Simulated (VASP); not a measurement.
# EuMg2Sb2: structure and properties in VASP, part 4 of 8

Wanted: the relaxed cell of EuMg2Sb2 and its properties. The start is a cell from a database of measured crystal structures.

VASP 6.6.1, plane waves and PAW; the level of theory is named at each step.

So far, gap on the k-mesh (eV): step 2 (magnetic order: ferromagnetic) 0.363.

**5. Magnetic order: antiferromagnetic, q = (1/2, 1/2, 0)**

Level of this step: PBEsol, DFT+U (Eu f 5 eV), spin-polarised from an antiferromagnetic start; plane waves and PAW (Eu, Mg, Sb) (VASP).

Next, a pattern with opposite moments, which needs a doubled cell; q is given in the reciprocal vectors of the primitive cell.

INCAR

```
SYSTEM = EuMg2Sb2
PREC = Accurate
ENCUT = 450
EDIFF = 1E-06
NELM = 150
ISMEAR = 1
SIGMA = 0.2
LREAL = .FALSE.
ALGO = Normal
GGA = PS
NBANDS = 46
ISPIN = 2
MAGMOM = 7 -7 0 0 0 0 0 0 0 0
LDAU = .TRUE.
LDAUTYPE = 2
LDAUL = 3 -1 -1
LDAUU = 5 0 0
LDAUJ = 0 0 0
LDAUPRINT = 1
LASPH = .TRUE.
LMAXMIX = 6
AMIX = 0.2
BMIX = 1E-04
AMIX_MAG = 0.8
BMIX_MAG = 1E-04
LORBIT = 11
LWAVE = .FALSE.
LCHARG = .FALSE.
KPAR = 8
ISIF = 2
```

POSCAR

```
EuMg2Sb2
1.0
    9.3900000000      0.0000000000      0.0000000000
    2.3475000000      4.0659892708      0.0000000000
    0.0000000000      0.0000000000      7.7240000000
Eu Mg Sb
2 4 4
Direct
    0.0000000000      0.0000000000      0.0000000000
    0.5000000000      0.0000000000      0.0000000000
    0.8333333333      0.6666666667      0.6308000000
    0.3333333333      0.6666666667      0.6308000000
    0.1666666667      0.3333333333      0.3692000000
    0.6666666667      0.3333333333      0.3692000000
    0.1666666667      0.3333333333      0.7471000000
    0.6666666667      0.3333333333      0.7471000000
    0.8333333333      0.6666666667      0.2529000000
    0.3333333333      0.6666666667      0.2529000000
```

KPOINTS

```
Automatic mesh
0
Gamma
6 6 3
0 0 0
```

PAW data sets: Eu, Mg and Sb (PBE family, release 64).

On the command line:

```bash
$ mpirun -np 8 vasp_std
```

The program printed:

```text
[... set-up lines as in an earlier step ...]
 entering main loop
       N       E                     dE             d eps       ncg     rms          rms(c)
DAV:   1     0.525017392258E+03    0.52502E+03   -0.18217E+04  9678   0.316E+03
DAV:   2     0.109307321131E+03   -0.41571E+03   -0.37430E+03 11446   0.601E+02
DAV:   3    -0.275701568349E+02   -0.13688E+03   -0.13267E+03 10336   0.207E+02
DAV:   4    -0.427700166757E+02   -0.15200E+02   -0.15112E+02 13808   0.663E+01
DAV:   5    -0.449672442177E+02   -0.21972E+01   -0.21924E+01 14136   0.245E+01    0.533E+01
DAV:   6    -0.548685122068E+02   -0.99013E+01   -0.56449E+00 13634   0.212E+01    0.245E+01
DAV:   7    -0.548414003767E+02    0.27112E-01   -0.27646E+00 14672   0.405E+01    0.168E+01
DAV:   8    -0.547235848739E+02    0.11782E+00   -0.59187E-01 14648   0.174E+01    0.140E+01
DAV:   9    -0.546900337169E+02    0.33551E-01   -0.19233E-01 13846   0.485E+00    0.979E+00
DAV:  10    -0.547061457490E+02   -0.16112E-01   -0.98100E-02 12842   0.234E+00    0.541E+00
DAV:  11    -0.547066775579E+02   -0.53181E-03   -0.23994E-02 13978   0.162E+00    0.244E+00
DAV:  12    -0.547065766307E+02    0.10093E-03   -0.83253E-03 12210   0.204E+00    0.157E+00
DAV:  13    -0.547059932918E+02    0.58334E-03   -0.71584E-03 13682   0.950E-01    0.192E+00
DAV:  14    -0.547062842731E+02   -0.29098E-03   -0.37998E-03 12596   0.328E-01    0.496E-01
DAV:  15    -0.547064060133E+02   -0.12174E-03   -0.93572E-04 13526   0.191E-01    0.466E-01
DAV:  16    -0.547064307488E+02   -0.24735E-04   -0.33550E-04 11204   0.893E-02    0.159E-01
DAV:  17    -0.547064389271E+02   -0.81783E-05   -0.18734E-04 13312   0.949E-02    0.289E-01
DAV:  18    -0.547064384015E+02    0.52562E-06   -0.56831E-05 10662   0.454E-02    0.979E-02
DAV:  19    -0.547064407908E+02   -0.23893E-05   -0.29632E-05 13088   0.386E-02    0.983E-02
DAV:  20    -0.547064414351E+02   -0.64427E-06   -0.70194E-06  9146   0.186E-02
   1 F= -.54706441E+02 E0= -.54707034E+02  d E =0.177874E-02  mag=    -0.0000
```

Elapsed: 3.8 min, on 8 MPI ranks of Intel Xeon 6975P-C (Granite Rapids), shared host; peak memory 7.4 GiB.

From OUTCAR (step 5):

```text
   k-points           NKPTS =     40   k-points in BZ     NKDIM =     40   number of bands    NBANDS=     46

   ENCUT  =  450.0 eV  33.07 Ry    5.75 a.u.  16.24  8.12 13.36*2*pi/ulx,y,z

   NELECT =      62.0000    total number of electrons

atom =   1  type =  1  l = 3

 onsite density matrix

spin component  1

  0.9740  0.0001  0.0000 -0.0004 -0.0000 -0.0001 -0.0000
  0.0001  0.9740  0.0001  0.0001  0.0012  0.0001  0.0000
  0.0000  0.0001  0.9746 -0.0000 -0.0001  0.0013 -0.0000
 -0.0004  0.0001 -0.0000  0.9760  0.0000 -0.0001  0.0000
 -0.0000  0.0012 -0.0001  0.0000  0.9747  0.0001 -0.0000
 -0.0001  0.0001  0.0013 -0.0001  0.0001  0.9740  0.0001
 -0.0000  0.0000 -0.0000  0.0000 -0.0000  0.0001  0.9763

spin component  2

  0.0007 -0.0000  0.0000  0.0006 -0.0000  0.0000 -0.0000
 -0.0000  0.0013 -0.0000 -0.0000 -0.0003 -0.0000 -0.0000
  0.0000 -0.0000  0.0007  0.0000 -0.0000 -0.0003 -0.0000
  0.0006 -0.0000  0.0000  0.0007 -0.0000  0.0000 -0.0000
 -0.0000 -0.0003 -0.0000 -0.0000  0.0007 -0.0000 -0.0000
  0.0000 -0.0000 -0.0003  0.0000 -0.0000  0.0013 -0.0000
 -0.0000 -0.0000 -0.0000 -0.0000 -0.0000 -0.0000  0.0005

 occupancies and eigenvectors

  o =  0.0001  v =  0.0000  0.0000  0.0000  0.0000  0.0000  0.0000  0.0000 -0.6941  0.0008 -0.0017  0.7199  0.0029 -0.0005 -0.0000      0.0000  0.0000  0.0000  0.0000  0.0000  0.0000  0.0000  0.0000  0.0000  0.0000  0.0000  0.0000  0.0000  0.0000
  o =  0.0005  v =  0.0000  0.0000  0.0000  0.0000  0.0000  0.0000  0.0000 -0.0000  0.0177  0.0813 -0.0000  0.0469  0.0306  0.9950      0.0000  0.0000  0.0000  0.0000  0.0000  0.0000  0.0000  0.0000  0.0000  0.0000  0.0000  0.0000  0.0000  0.0000
  o =  0.0005  v =  0.0000  0.0000  0.0000  0.0000  0.0000  0.0000  0.0000 -0.0000  0.1808  0.8027 -0.0000  0.4635  0.3131 -0.1003      0.0000  0.0000  0.0000  0.0000  0.0000  0.0000  0.0000  0.0000  0.0000  0.0000  0.0000  0.0000  0.0000  0.0000
  o =  0.0005  v =  0.0000  0.0000  0.0000  0.0000  0.0000  0.0000  0.0000  0.0113  0.3050 -0.4679  0.0061  0.8105 -0.1761  0.0000      0.0000  0.0000  0.0000  0.0000  0.0000  0.0000  0.0000  0.0000  0.0000  0.0000  0.0000  0.0000  0.0000  0.0000
  o =  0.0013  v =  0.0000  0.0000  0.0000  0.0000  0.0000  0.0000  0.0000  0.7176  0.0602  0.0197  0.6919 -0.0340 -0.0348 -0.0000      0.0000  0.0000  0.0000  0.0000  0.0000  0.0000  0.0000  0.0000  0.0000  0.0000  0.0000  0.0000  0.0000  0.0000
  o =  0.0015  v =  0.0000  0.0000  0.0000  0.0000  0.0000  0.0000  0.0000 -0.0570  0.8083  0.1751 -0.0546 -0.3032 -0.4667 -0.0000      0.0000  0.0000  0.0000  0.0000  0.0000  0.0000  0.0000  0.0000  0.0000  0.0000  0.0000  0.0000  0.0000  0.0000
  o =  0.0015  v =  0.0000  0.0000  0.0000  0.0000  0.0000  0.0000  0.0000  0.0000  0.4658 -0.3146  0.0000 -0.1817  0.8068  0.0012      0.0000  0.0000  0.0000  0.0000  0.0000  0.0000  0.0000  0.0000  0.0000  0.0000  0.0000  0.0000  0.0000  0.0000
  o =  0.9730  v = -0.0000  0.3883 -0.5449 -0.0000 -0.3146  0.6726 -0.0307  0.0000  0.0000  0.0000  0.0000  0.0000  0.0000  0.0000      0.0000  0.0000  0.0000  0.0000  0.0000  0.0000  0.0000  0.0000  0.0000  0.0000  0.0000  0.0000  0.0000  0.0000
  o =  0.9731  v =  0.1798 -0.6980 -0.2808  0.0511  0.4863  0.4030 -0.0000  0.0000  0.0000  0.0000  0.0000  0.0000  0.0000  0.0000      0.0000  0.0000  0.0000  0.0000  0.0000  0.0000  0.0000  0.0000  0.0000  0.0000  0.0000  0.0000  0.0000  0.0000
  o =  0.9739  v =  0.9617  0.1022  0.0780  0.1919 -0.1352 -0.0590  0.0000  0.0000  0.0000  0.0000  0.0000  0.0000  0.0000  0.0000      0.0000  0.0000  0.0000  0.0000  0.0000  0.0000  0.0000  0.0000  0.0000  0.0000  0.0000  0.0000  0.0000  0.0000
  o =  0.9756  v = -0.0803 -0.4978  0.4042  0.0983 -0.7000  0.2874  0.0000  0.0000  0.0000  0.0000  0.0000  0.0000  0.0000  0.0000      0.0000  0.0000  0.0000  0.0000  0.0000  0.0000  0.0000  0.0000  0.0000  0.0000  0.0000  0.0000  0.0000  0.0000
[...]
o =  0.9739  v =  0.0000  0.0000  0.0000  0.0000  0.0000  0.0000  0.0000  0.9617  0.1022  0.0780  0.1919 -0.1352 -0.0590  0.0000      0.0000  0.0000  0.0000  0.0000  0.0000  0.0000  0.0000  0.0000  0.0000  0.0000  0.0000  0.0000  0.0000  0.0000
  o =  0.9756  v =  0.0000  0.0000  0.0000  0.0000  0.0000  0.0000  0.0000 -0.0803 -0.4978  0.4042  0.0983 -0.7000  0.2874  0.0000      0.0000  0.0000  0.0000  0.0000  0.0000  0.0000  0.0000  0.0000  0.0000  0.0000  0.0000  0.0000  0.0000  0.0000
  o =  0.9757  v =  0.0000  0.0000  0.0000  0.0000  0.0000  0.0000  0.0000  0.0000  0.3143  0.6731 -0.0000  0.3886  0.5444 -0.0260      0.0000  0.0000  0.0000  0.0000  0.0000  0.0000  0.0000  0.0000  0.0000  0.0000  0.0000  0.0000  0.0000  0.0000
  o =  0.9761  v =  0.0000  0.0000  0.0000  0.0000  0.0000  0.0000  0.0000  0.1906 -0.0667  0.0414 -0.9751 -0.0716  0.0385  0.0000      0.0000  0.0000  0.0000  0.0000  0.0000  0.0000  0.0000  0.0000  0.0000  0.0000  0.0000  0.0000  0.0000  0.0000
  o =  0.9763  v =  0.0000  0.0000  0.0000  0.0000  0.0000  0.0000  0.0000 -0.0000  0.0201  0.0007  0.0000  0.0004  0.0348  0.9992      0.0000  0.0000  0.0000  0.0000  0.0000  0.0000  0.0000  0.0000  0.0000  0.0000  0.0000  0.0000  0.0000  0.0000

 E-fermi :   3.8332

 spin component 1
 k-point     1 :       0.0000    0.0000    0.0000
  band No.  band energies     occupation
    ...
     27       2.9154      1.00000
     28       2.9688      1.00000
     29       3.6772      0.98473
     30       3.6815      0.97861
     31       3.7561      0.80079
     32       4.3191     -0.00158
     33       5.1345     -0.00000
     34       5.2376     -0.00000
     35       5.7951     -0.00000
     36       6.0787     -0.00000
    ...

 k-point     2 :       0.1667    0.0000    0.0000
  band No.  band energies     occupation
    ...
     27       2.9167      1.00000
     28       2.9731      1.00000
     29       3.2743      1.00028
     30       3.5714      1.03449
     31       3.6524      1.01206
     32       4.3891     -0.00030
     33       5.3552     -0.00000
     34       5.4729     -0.00000
     35       5.9570     -0.00000
     36       6.2028     -0.00000
    ...

  Total       -0.8832826     -0.8506607     -1.4564444      0.0282514     -0.0017176      0.0029750
  in kB       -4.7988389     -4.6216054     -7.9128038      0.1534887     -0.0093317      0.0161629
  external PRESSURE =      -5.7777494 kB  Pullay stress =       0.0000000 kB

 POSITION                                       TOTAL-FORCE (eV/Angst)
 -----------------------------------------------------------------------------------
      0.00000      0.00000      0.00000        -0.000000      0.000000     -0.000000
      4.69500      0.00000      0.00000        -0.000000      0.000000     -0.000000
      9.39000      2.71066      4.87230        -0.000200      0.000116     -0.027101
      4.69500      2.71066      4.87230        -0.000200      0.000116     -0.027101
      2.34750      1.35533      2.85170         0.000200     -0.000116      0.027101
      7.04250      1.35533      2.85170         0.000200     -0.000116      0.027101
      2.34750      1.35533      5.77060         0.000548     -0.000316      0.105203
      7.04250      1.35533      5.77060         0.000548     -0.000316      0.105203
      9.39000      2.71066      1.95340        -0.000548      0.000316     -0.105203
      4.69500      2.71066      1.95340        -0.000548      0.000316     -0.105203
 -----------------------------------------------------------------------------------
    total drift:                                0.000000      0.000000      0.000000

  FREE ENERGIE OF THE ION-ELECTRON SYSTEM (eV)
  ---------------------------------------------------
  free  energy   TOTEN  =       -54.7064414351 eV

  energy  without entropy=      -54.7082201711  energy(sigma->0) =      -54.70703435

 magnetization (x)
# of ion       s       p       d       f       tot
--------------------------------------------------
    1       -0.011  -0.104   0.047   6.811   6.744
    2        0.011   0.104  -0.047  -6.811  -6.744
    3        0.000   0.001   0.000   0.000   0.002
    4       -0.000  -0.001  -0.000   0.000  -0.002
    5        0.000   0.001   0.000   0.000   0.002
    6       -0.000  -0.001  -0.000   0.000  -0.002
    7       -0.001  -0.004   0.000   0.000  -0.004
    8        0.001   0.004  -0.000   0.000   0.004
    9       -0.001  -0.004   0.000   0.000  -0.004
   10        0.001   0.004  -0.000   0.000   0.004
--------------------------------------------------
tot          0.000   0.000   0.000   0.000   0.000

[... 1 part as in an earlier step ...]

[... 14 further parts left out ...]
```

Numbers from this step:

```yaml
scf_cycles: 20
irreducible_k_points: 40
free_energy_toten: -54.7064 eV
energy_at_zero_smearing: -54.7070 eV
fermi_energy: 3.833 eV
pressure: -0.5778 GPa
conduction_bottom_at_k: 0, 0.5, 0
gap_on_the_k_mesh: 0.5433 eV
least_direct_gap_on_the_k_mesh: 0.5630 eV
```

Force by atom:

| atom | x (eV/Å) | y (eV/Å) | z (eV/Å) | size |
| --- | --- | --- | --- | --- |
| Eu1 | 0.000 | 0.000 | 0.000 | 0.000 |
| Eu2 | 0.000 | 0.000 | 0.000 | 0.000 |
| Mg3 | 0.000 | 0.000 | -0.027 | 0.027 |
| Mg4 | 0.000 | 0.000 | -0.027 | 0.027 |
| Mg5 | 0.000 | 0.000 | 0.027 | 0.027 |
| Mg6 | 0.000 | 0.000 | 0.027 | 0.027 |
| Sb7 | 0.001 | 0.000 | 0.105 | 0.105 |
| Sb8 | 0.001 | 0.000 | 0.105 | 0.105 |
| Sb9 | -0.001 | 0.000 | -0.105 | 0.105 |
| Sb10 | -0.001 | 0.000 | -0.105 | 0.105 |

The energy lies -1.1 meV an atom from the first pattern. The run ends antiferromagnetic with a largest moment of 6.74 μB, and the mesh shows a gap of 0.54 eV.

**6. The orders side by side**

This step: collinear orders at PBEsol, DFT+U (Eu f 5 eV); plane waves and PAW (VASP 6.6.1).

No new run; the numbers come from the runs before.

Patterns, by row:

| start | atoms | energy less that of the first (meV/atom) | largest site moment (μB) | end state |
| --- | --- | --- | --- | --- |
| ferromagnetic | 5 | 0 | 6.74 | ferromagnetic |
| antiferromagnetic, q = (0, 0, 1/2) | 10 | -0.5 | 6.75 | antiferromagnetic |
| antiferromagnetic, q = (1/2, 1/2, 1/2) | 10 | -1.4 | 6.74 | antiferromagnetic |
| antiferromagnetic, q = (1/2, 1/2, 0) | 10 | -1.1 | 6.74 | antiferromagnetic |

The session goes on in the lowest magnetic state found: antiferromagnetic, q = (1/2, 1/2, 1/2). The next one lies 0.3 meV an atom higher. Differences this small don't decide the order on unrelaxed cells.

[end of part 4 of 8]

[Lines on the potential files, build, host, timing and source positions are cut from VASP's logs without a mark.]

[Logs are printed without paths, hosts, clocks, repeated set-up lines and the standing remarks that a program may print on its own settings, such as how far it seeks lower states.]

[Hosts, paths, dates, database ids (printed as entryN), source tags and the programs' standing remarks are cut or masked in the printed files.]

[A measured line is paired with the nearest computed mode of its activity, which favours agreement.]

[In band tables of VASP the shares of atoms and orbitals are scaled to a sum of 1 inside the atoms' spheres.]
